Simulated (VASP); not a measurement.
# GaN in VASP 6.6.1, single-point calculation

INCAR

```
NELM = 71
LWAVE = .FALSE.
ISMEAR = 0
EDIFF = 1E-7
PREC = Accurate
SGIMA = 0.02
LCHARG = .FALSE.
ISIF = 2
ENCUT = 520
LASPH = .TRUE.
NBANDS = 16
METAGGA = R2SCAN
NSW = 0
LREAL = .FALSE.
ALGO = Normal
IBRION = -1
```

KPOINTS

```
KPOINTS created by Atomic Simulation Environment
0
Gamma
10 10 10
0 0 0
```

POSCAR

```
Ga N
 1.0000000000000000
     0.0000000000000000    2.3389106427000002    2.3389106427000002
     2.3389106427000002    0.0000000000000000    2.3389106427000002
     2.3389106427000002    2.3389106427000002    0.0000000000000000
 Ga  N
   1   1
Cartesian
  0.0000000000000000  0.0000000000000000  0.0000000000000000
  1.1694553213500001  1.1694553213500001  1.1694553213500001
```

The recommended PBE PAW datasets give the neutral cell 18 valence electrons.

Command

```
mpirun -np 1 vasp_std
```

Question: How does this run end, and what does it give?

Answer: It converged. Results: gap between bands v and c on the k mesh 1.38 eV; least direct gap on the k mesh 1.38 eV; pressure -17.2 GPa. Band v is the last that the valence electrons fill when counted band by band, and c is the next.

OSZICAR

```
N       E                     dE             d eps       ncg     rms          rms(c)
DAV:   1     0.719520126946E+02    0.71952E+02   -0.96264E+03  1656   0.200E+03
DAV:   2    -0.201705827987E+02   -0.92123E+02   -0.86757E+02  1736   0.334E+02
DAV:   3    -0.264735065617E+02   -0.63029E+01   -0.62736E+01  1744   0.732E+01
DAV:   4    -0.265543612538E+02   -0.80855E-01   -0.80840E-01  1944   0.895E+00
DAV:   5    -0.265554251537E+02   -0.10639E-02   -0.10639E-02  1736   0.924E-01    0.679E+00
DAV:   6    -0.216449483391E+02    0.49105E+01   -0.35679E+00  2280   0.380E+01    0.243E+00
DAV:   7    -0.217277391128E+02   -0.82791E-01   -0.32949E-01  1584   0.695E+00    0.167E+00
DAV:   8    -0.217403066084E+02   -0.12567E-01   -0.48621E-02  2144   0.483E+00    0.342E-01
DAV:   9    -0.217378635845E+02    0.24430E-02   -0.13373E-02  2200   0.313E+00    0.155E-01
DAV:  10    -0.217383262114E+02   -0.46263E-03   -0.21408E-03  1816   0.461E-01    0.858E-02
DAV:  11    -0.217381811764E+02    0.14504E-03   -0.36998E-04  1960   0.320E-01    0.227E-02
DAV:  12    -0.217381558390E+02    0.25337E-04   -0.26890E-05  1720   0.736E-02    0.692E-03
DAV:  13    -0.217381580215E+02   -0.21825E-05   -0.18121E-06  1864   0.191E-02    0.363E-03
DAV:  14    -0.217381569185E+02    0.11030E-05   -0.31204E-07  1728   0.492E-03    0.562E-04
DAV:  15    -0.217381569419E+02   -0.23409E-07   -0.25458E-08   960   0.380E-03
   1 F= -.21738157E+02 E0= -.21738157E+02  d E =-.304204E-08
```

One setting is odd (misspelt tag), but here it hardly changes the result.

On sound settings r²SCAN gives a gap of 1.38 eV on its mesh and a pressure of -17.2 GPa for the intended cell. This run's energy (σ→0) differs from it by 0 meV an atom.

Cost: the VASP run behind this (2 atoms in its input) took 1.7 min of wall time on one MPI rank of Intel Xeon Platinum 8488C. The host was shared with other jobs, which can slow a run.
